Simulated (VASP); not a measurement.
All values below come from PBE GGA, VASP's PBE PAW potentials (set 64) (plane waves; VASP 6.6.1).

A VASP calculation is set up with these files.

**KPOINTS**
```
Automatic mesh
0
Gamma
4 4 1
0 0 0
```

File POSCAR:
```
Si on Au
1
    7.6805940000     0.0000000000     0.0000000000
   -3.8402970000     6.6515890000     0.0000000000
    0.0000000000     0.0000000000    31.3218430000
Au Si
28 24
Direct
  0.0000000000   0.0000000000   0.2368389210
  0.2369072885   0.0467581797   0.3140114330
  0.1928230281   0.2417982591   0.3893742702
  0.0000000000   0.0000000000   0.4632749079
  0.1425935274   0.4287426063   0.2369971927
  0.3822688713   0.4761804311   0.3140329847
  0.3333330000   0.6666670000   0.3890154697
  0.1373789339   0.4281004569   0.4668305977
  0.2861490790   0.8574064726   0.2369971927
  0.5238195689   0.9060884402   0.3140329847
  0.4754304115   0.0974620032   0.3896706401
  0.2907215230   0.8626210661   0.4668305977
  0.4286508856   0.2864806297   0.2368631283
  0.6666670000   0.3333330000   0.3139799707
  0.6220315918   0.5245695885   0.3896706401
  0.4279062549   0.2902141899   0.4677591806
  0.5712573937   0.7138509210   0.2369971927
  0.8098508912   0.7630927115   0.3140114330
  0.7582017409   0.9510247691   0.3893742702
  0.5718995431   0.7092784770   0.4668305977
  0.7135193703   0.1421702558   0.2368631283
  0.9532418203   0.1901491088   0.3140114330
  0.9025379968   0.3779684082   0.3896706401
  0.7097858101   0.1376920650   0.4677591806
  0.8578297442   0.5713491144   0.2368631283
  0.0939115598   0.6177311287   0.3140329847
  0.0489752309   0.8071769719   0.3893742702
  0.8623079350   0.5720937451   0.4677591806
  0.3386121783   0.1707438982   0.5611659755
  0.0000000000   0.0000000000   0.5388832163
  0.1663735403   0.3331944275   0.6611666672
  0.3349822642   0.1681070848   0.6368788586
  0.0000000000   0.0000000000   0.7583017208
  0.1664989412   0.3332068158   0.7380743723
  0.3333330000   0.6666670000   0.5607727951
  0.0016021636   0.4971869300   0.5342611423
  0.1668218872   0.8336264597   0.6611666672
  0.3333330000   0.6666670000   0.6367324032
  0.0001182955   0.5001679517   0.7581473849
  0.1667088746   0.8335010588   0.7380743723
  0.8292561018   0.1678692801   0.5611659755
  0.4955847664   0.9983978364   0.5342611423
  0.6666670000   0.3333330000   0.6617191085
  0.8318929152   0.1668761793   0.6368788586
  0.5000496561   0.9998817045   0.7581473849
  0.6666670000   0.3333330000   0.7382870026
  0.8321307199   0.6613878217   0.5611659755
  0.5028130700   0.5044152336   0.5342611423
  0.6668055725   0.8331781128   0.6611666672
  0.8331238207   0.6650177358   0.6368788586
  0.4998320483   0.4999503439   0.7581473849
  0.6667931842   0.8332911254   0.7380743723
```

**INCAR**
```
SYSTEM = Si on Au
PREC = Normal
ENCUT = 350
EDIFF = 1E-6
NELM = 100
ALGO = Normal
LREAL = Auto
LASPH = .TRUE.
ISMEAR = 1
SIGMA = 0.1
GGA = PE
LMAXMIX = 6
LWAVE = .FALSE.
LCHARG = .FALSE.
NELMIN = 4
LDIPOL = .TRUE.
IDIPOL = 3
DIPOL = 0.5 0.5 0.5
SYMPREC = 1E-4
LVHAR = .TRUE.
LORBIT = 11
```

POTCAR, in this order: Au Si (PBE.64 set). Program: vasp_std. Read from the step before: WAVECAR.

Output

OSZICAR:
```
       N       E                     dE             d eps       ncg     rms          rms(c)
DAV:   1    -0.212281615376E+03   -0.21228E+03   -0.22939E-01  3254   0.133E+00    0.130E+00
DAV:   2    -0.228211549131E+03   -0.15930E+02   -0.34332E+01  3468   0.213E+01    0.118E+01
DAV:   3    -0.212206995583E+03    0.16005E+02   -0.20910E+01  3614   0.182E+01    0.187E+00
DAV:   4    -0.212185767376E+03    0.21228E-01   -0.12032E+00  2216   0.200E+00    0.620E-01
DAV:   5    -0.212180235104E+03    0.55323E-02   -0.11992E-01  2320   0.665E-01    0.139E-01
DAV:   6    -0.212181069783E+03   -0.83468E-03   -0.78984E-03  2192   0.186E-01    0.180E-01
DAV:   7    -0.212180951554E+03    0.11823E-03   -0.62249E-04  2352   0.646E-02    0.148E-01
DAV:   8    -0.212180940575E+03    0.10979E-04   -0.24155E-04  2184   0.839E-02    0.140E-01
DAV:   9    -0.212180632377E+03    0.30820E-03   -0.27398E-04  2200   0.260E-02    0.893E-02
DAV:  10    -0.212180445774E+03    0.18660E-03   -0.34447E-04  2192   0.224E-02    0.318E-02
DAV:  11    -0.212180442457E+03    0.33168E-05   -0.45710E-05  2096   0.113E-02    0.262E-02
DAV:  12    -0.212180428239E+03    0.14218E-04   -0.40036E-05  1736   0.123E-02    0.852E-03
DAV:  13    -0.212180428394E+03   -0.15525E-06   -0.42542E-06  1616   0.376E-03
   1 F= -.21218043E+03 E0= -.21217367E+03  d E =-.202796E-01
```

**OUTCAR**
```
------------------------ aborting loop because EDIFF is reached ----------------------------------------
  FORCE on cell =-STRESS in cart. coord.  units (eV):
  Direction    XX          YY          ZZ          XY          YZ          ZX
  --------------------------------------------------------------------------------------
  Total        8.0399935      8.0399922     17.2897873     -0.0000030      0.0000000     -0.0000000
  in kB        8.0500533      8.0500520     17.3114207     -0.0000030      0.0000000     -0.0000000
  external PRESSURE =      11.1371753 kB  Pullay stress =       0.0000000 kB
  volume of cell :     1600.18
      direct lattice vectors                 reciprocal lattice vectors
     7.680594000  0.000000000  0.000000000     0.130198263  0.075170008  0.000000000
    -3.840297000  6.651589000  0.000000000     0.000000000  0.150340016  0.000000000
     0.000000000  0.000000000 31.321843000     0.000000000  0.000000000  0.031926602
 POSITION                                       TOTAL-FORCE (eV/Angst)
 -----------------------------------------------------------------------------------
      0.00000      0.00000      7.41823         0.000000      0.000000     -0.186871
      1.64002      0.31102      9.83542        -0.001711     -0.008108     -0.126618
      0.55242      1.60834     12.19592        -0.020537     -0.046999      0.074766
      0.00000      0.00000     14.51062         0.000000      0.000000     -0.052461
     -0.55130      2.85182      7.42319        -0.003307     -0.004651     -0.162721
      1.10738      3.16736      9.83609         0.010406      0.021287     -0.144035
     -0.00000      4.43439     12.18468         0.000000     -0.000000      0.048095
     -0.58888      2.84755     14.62199         0.033963     -0.034372     -0.090646
     -1.09490      5.70312      7.42319        -0.002375      0.005189     -0.162721
      0.54360      6.02693      9.83609        -0.023638     -0.001632     -0.144035
      3.27730      0.64828     12.20520        -0.053566      0.033637      0.045577
     -1.07981      5.73780     14.62199        -0.046749     -0.012226     -0.090646
      2.19212      1.90555      7.41899        -0.000813     -0.000257     -0.166403
      3.84030      2.21719      9.83443         0.000000     -0.000000     -0.149653
      2.76307      3.48922     12.20520         0.055913      0.029571      0.045577
      2.17207      1.93039     14.65108        -0.027639     -0.046943     -0.006522
      1.64620      4.74824      7.42319         0.005682     -0.000538     -0.162721
      3.28963      5.07578      9.83542        -0.006166      0.005536     -0.126618
      2.17122      6.32583     12.19592         0.050971      0.005715      0.074766
      1.66869      4.71783     14.62199         0.012786      0.046599     -0.090646
      4.93428      0.94566      7.41899         0.000629     -0.000575     -0.166403
      6.59123      1.26479      9.83542         0.007877      0.002572     -0.126618
      5.48052      2.51409     12.20520        -0.002347     -0.063208      0.045577
      4.92280      0.91587     14.65108         0.054473     -0.000465     -0.006522
      4.39449      3.80038      7.41899         0.000183      0.000832     -0.166403
     -1.65097      4.10889      9.83609         0.013232     -0.019655     -0.144035
     -2.72364      5.36901     12.19592        -0.030434      0.041285      0.074766
      4.42603      3.80533     14.65108        -0.026834      0.047407     -0.006522
      1.94504      1.13572     17.57675        -0.155666     -0.018968      0.057205
      0.00000      0.00000     16.87882         0.000000      0.000000      0.242956
     -0.00172      2.21627     20.70896        -0.004040      0.006625      0.066702
      1.92728      1.11818     19.94822        -0.009475      0.010308      0.109349
      0.00000      0.00000     23.75141         0.000000      0.000000      0.114389
     -0.00080      2.21635     23.11785        -0.002896     -0.004781     -0.105171
     -0.00000      4.43439     17.56444         0.000000      0.000000      0.130911
     -1.89704      3.30708     16.73404         0.020195     -0.053452      0.236280
     -1.92008      5.54494     20.70896         0.007758      0.000186      0.066702
     -0.00000      4.43439     19.94363         0.000000      0.000000      0.091434
     -1.91988      3.32691     23.74657         0.011952      0.009803      0.098618
     -1.92047      5.54411     23.11785        -0.002693      0.004898     -0.105171
      5.72451      1.11660     17.57675         0.094260     -0.125326      0.057205
     -0.02776      6.64093     16.73404        -0.056388      0.009236      0.236280
      3.84030      2.21719     20.72626         0.000000      0.000000      0.127449
      5.74858      1.10999     19.94822        -0.004190     -0.013359      0.109349
      0.00084      6.65080     23.74657         0.002514     -0.015252      0.098618
      3.84030      2.21719     23.12451         0.000000      0.000000     -0.025390
      3.85133      4.39928     17.57675         0.061406      0.144295      0.057205
      1.92480      3.35516     16.73404         0.036193      0.044215      0.236280
      1.92181      5.54196     20.70896        -0.003718     -0.006811      0.066702
      3.84502      4.42342     19.94822         0.013664      0.003051      0.109349
      1.91905      3.32546     23.74657        -0.014465      0.005449      0.098618
      1.92128      5.54271     23.11785         0.005588     -0.000117     -0.105171
 -----------------------------------------------------------------------------------
    total drift:                                0.000177     -0.000120     -0.027835
  FREE ENERGIE OF THE ION-ELECTRON SYSTEM (eV)
  ---------------------------------------------------
  free  energy   TOTEN  =      -212.1804283938 eV

  energy  without entropy=     -212.1601488131  energy(sigma->0) =     -212.17366853

 total charge

# of ion       s       p       d       tot
------------------------------------------
    1        0.556   0.252   8.764   9.572
    2        0.530   0.325   8.775   9.630
    3        0.541   0.342   8.756   9.640
    4        0.615   0.409   8.696   9.720
    5        0.552   0.256   8.760   9.569
    6        0.531   0.328   8.769   9.628
    7        0.536   0.335   8.766   9.637
    8        0.563   0.347   8.751   9.661
    9        0.552   0.256   8.760   9.569
   10        0.531   0.328   8.769   9.628
   11        0.535   0.333   8.771   9.638
   12        0.563   0.347   8.751   9.661
   13        0.552   0.256   8.760   9.568
   14        0.526   0.325   8.777   9.628
   15        0.535   0.333   8.771   9.638
   16        0.560   0.355   8.745   9.660
   17        0.552   0.256   8.760   9.569
   18        0.530   0.325   8.775   9.630
   19        0.541   0.342   8.756   9.640
   20        0.563   0.347   8.751   9.661
   21        0.552   0.256   8.760   9.568
   22        0.530   0.325   8.775   9.630
   23        0.535   0.333   8.771   9.638
   24        0.560   0.355   8.745   9.660
   25        0.552   0.256   8.760   9.568
   26        0.531   0.328   8.769   9.628
   27        0.541   0.342   8.756   9.640
   28        0.560   0.355   8.745   9.660
   29        0.765   0.907   0.000   1.672
   30        0.768   0.895   0.000   1.663
   31        0.766   0.902   0.000   1.668
   32        0.762   0.935   0.000   1.697
...
```
(Selected blocks of OUTCAR.)

This is a static run, and its electronic loop converged. The geometry is not fully relaxed: forces of up to 0.24 eV/Å remain.

The cell is a stack of two materials, a Si slab on a Au slab with vacuum above, strained to share one in-plane lattice.
